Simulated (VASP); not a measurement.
A convergence study with VASP on AgCl (rock salt): a few settings are varied, all else stays as given below, so the limit is that of these other settings. The cell's lengths are 1 % over those of the tabulated start and one atom is moved, so it is off equilibrium.

```xyz
2
Lattice="0.0000 2.8028 2.8028 2.8028 0.0000 2.8028 2.8028 2.8028 0.0000" Properties=species:S:1:pos:R:3 pbc="T T T"
Ag     0.0000     0.0000     0.0000
Cl     2.8634     2.8028     2.8028
```

All values below come from PBE GGA, VASP's PBE PAW potentials (set 64) (plane waves; VASP). The last row used: 550 eV cut-off, 7×7×7 Γ-centred mesh, Gaussian smearing of 0.050 eV, potentials Ag Cl.

```
setting                      E (eV/atom)  pressure (GPa)  electronic steps
---------------------------  -----------  --------------  ----------------
ALGO = Normal, EDIFF = 1E-2      -2.6996           -0.97                 8
ALGO = Normal, EDIFF = 1E-3      -2.6997           -0.78                 8
ALGO = Normal, EDIFF = 1E-4      -2.6997            0.12                 9
ALGO = Normal, EDIFF = 1E-5      -2.6997            0.06                11
ALGO = Normal, EDIFF = 1E-6      -2.6997            0.07                12
ALGO = Normal, EDIFF = 1E-7      -2.6997            0.07                12
ALGO = Normal, EDIFF = 1E-8      -2.6997            0.07                15
ALGO = Normal, EDIFF = 1E-9      -2.6997            0.07                18
ALGO = Fast, EDIFF = 1E-2        -2.6997           -0.56                 7
ALGO = Fast, EDIFF = 1E-3        -2.6996            0.31                 8
ALGO = Fast, EDIFF = 1E-4        -2.6997            0.31                10
ALGO = Fast, EDIFF = 1E-5        -2.6997            0.07                12
ALGO = Fast, EDIFF = 1E-6        -2.6997            0.04                13
ALGO = Fast, EDIFF = 1E-7        -2.6997            0.06                15
ALGO = Fast, EDIFF = 1E-8        -2.6997            0.07                18
ALGO = Fast, EDIFF = 1E-9        -2.6997            0.07                18
ALGO = All, EDIFF = 1E-2         -2.6994           -0.10                 9
ALGO = All, EDIFF = 1E-3         -2.6997            0.05                10
ALGO = All, EDIFF = 1E-4         -2.6997            0.08                11
ALGO = All, EDIFF = 1E-5         -2.6997            0.07                12
ALGO = All, EDIFF = 1E-6         -2.6997            0.06                14
ALGO = All, EDIFF = 1E-7         -2.6997            0.07                15
ALGO = All, EDIFF = 1E-8         -2.6997            0.07                17
ALGO = All, EDIFF = 1E-9         -2.6997            0.07                17
```

Left out are rungs that failed or repeat a setting and relaxations that didn't move; long series are thinned to 24 rows.

The compound is AgCl in the rock salt structure. The cell was not relaxed at this level, it is distorted from the ideal structure.
